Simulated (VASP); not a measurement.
These are PBE GGA, VASP's PBE PAW potentials (set 64) (plane waves; VASP) settings.

A VASP calculation is set up with these files.

**KPOINTS**
```
Automatic mesh
0
Gamma
1 1 1
0 0 0
```

File POSCAR:
```
LiZn36O36
1
    4.9323206951    -8.5430314022     0.0000000000
    4.9323206951     8.5430314022     0.0000000000
    0.0000000000     0.0000000000    10.5847754187
Zn O Li
36 36 1
Direct
  0.2222220000   0.1111110000   0.2500000000
  0.1111110000   0.2222220000   0.0000000000
  0.2251520000   0.1150880000   0.7480440000
  0.1076480000   0.2211940000   0.4992570000
  0.2222220000   0.4444440000   0.2500000000
  0.1111110000   0.5555560000   0.0000000000
  0.2260270000   0.4436010000   0.7485920000
  0.1111110000   0.5555560000   0.5000000000
  0.2222220000   0.7777780000   0.2500000000
  0.1111110000   0.8888890000   0.0000000000
  0.2222220000   0.7777780000   0.7500000000
  0.1111110000   0.8888890000   0.5000000000
  0.5555560000   0.1111110000   0.2500000000
  0.4444440000   0.2222220000   0.0000000000
  0.5555560000   0.1111110000   0.7500000000
  0.4461120000   0.2185980000   0.4976930000
  0.5555560000   0.4444440000   0.2500000000
  0.4444440000   0.5555560000   0.0000000000
  0.5499300000   0.4401110000   0.7534730000
  0.4398020000   0.5552580000   0.4992950000
  0.5555560000   0.7777780000   0.2500000000
  0.4444440000   0.8888890000   0.0000000000
  0.5555560000   0.7777780000   0.7500000000
  0.4444440000   0.8888890000   0.5000000000
  0.8888890000   0.1111110000   0.2500000000
  0.7777780000   0.2222220000   0.0000000000
  0.8888890000   0.1111110000   0.7500000000
  0.7777780000   0.2222220000   0.5000000000
  0.8888890000   0.4444440000   0.2500000000
  0.7777780000   0.5555560000   0.0000000000
  0.8888890000   0.4444440000   0.7500000000
  0.7777780000   0.5555560000   0.5000000000
  0.8888890000   0.7777780000   0.2500000000
  0.7777780000   0.8888890000   0.0000000000
  0.8888890000   0.7777780000   0.7500000000
  0.7777780000   0.8888890000   0.5000000000
  0.2201960000   0.1095710000   0.4385070000
  0.1111110000   0.2222220000   0.1910000000
  0.2222220000   0.1111110000   0.9410000000
  0.1104540000   0.2162290000   0.6890080000
  0.2230370000   0.4445880000   0.4365480000
  0.1111110000   0.5555560000   0.1910000000
  0.2222220000   0.4444440000   0.9410000000
  0.1111110000   0.5555560000   0.6910000000
  0.2222220000   0.7777780000   0.4410000000
  0.1111110000   0.8888890000   0.1910000000
  0.2222220000   0.7777780000   0.9410000000
  0.1111110000   0.8888890000   0.6910000000
  0.5555560000   0.1111110000   0.4410000000
  0.4444440000   0.2222220000   0.1910000000
  0.5555560000   0.1111110000   0.9410000000
  0.4437570000   0.2168020000   0.6917010000
  0.5520270000   0.4441260000   0.4382520000
  0.4444440000   0.5555560000   0.1910000000
  0.5555560000   0.4444440000   0.9410000000
  0.4470010000   0.5578400000   0.6929260000
  0.5555560000   0.7777780000   0.4410000000
  0.4444440000   0.8888890000   0.1910000000
  0.5555560000   0.7777780000   0.9410000000
  0.4444440000   0.8888890000   0.6910000000
  0.8888890000   0.1111110000   0.4410000000
  0.7777780000   0.2222220000   0.1910000000
  0.8888890000   0.1111110000   0.9410000000
  0.7777780000   0.2222220000   0.6910000000
  0.8888890000   0.4444440000   0.4410000000
  0.7777780000   0.5555560000   0.1910000000
  0.8888890000   0.4444440000   0.9410000000
  0.7777780000   0.5555560000   0.6910000000
  0.8888890000   0.7777780000   0.4410000000
  0.7777780000   0.8888890000   0.1910000000
  0.8888890000   0.7777780000   0.9410000000
  0.7777780000   0.8888890000   0.6910000000
  0.3350620000   0.3360030000   0.5994460000
```

**INCAR**
```
# general
SYSTEM  = LiZn36O36
PREC    = Normal
ENCUT   = 400   # plane-wave cut-off (eV)
LREAL   = Auto   # projection in real space or not
LASPH   = .TRUE.   # aspherical one-centre terms
ISYM    = 0
NELECT  = 651.0

# electronic loop
EDIFF   = 1E-5   # SCF stop (eV)
NELM    = 100   # most electronic steps
NELMIN  = 4
ALGO    = Fast
LMAXMIX = 4

# smearing
ISMEAR  = 0   # Gaussian
SIGMA   = 0.05

# functional
GGA     = PE

# spin
ISPIN   = 2   # spin-polarised
MAGMOM  = 73*0.0137
NUPDOWN = 1

# ions
IBRION  = 2
NSW     = 60
ISIF    = 2   # forces and stress, cell fixed
EDIFFG  = -0.03   # ionic stop

# output
LWAVE   = .TRUE.
LCHARG  = .FALSE.
LORBIT  = 10
```

POTCAR, in this order: Zn O Li (PBE.64 set). Program: vasp_gam.

Task: What will the output report for the largest plane-wave count and the FFT grid (NGX, NGY, NGZ)?

Result: 
| Property | Result |
|---|---|
| largest plane-wave count | 8073 |
| FFT grid (NGX, NGY, NGZ) | 48 × 48 × 54 |

The cell is a supercell with a defect, built from ZnO (wurtzite): Li_i, charge -2.
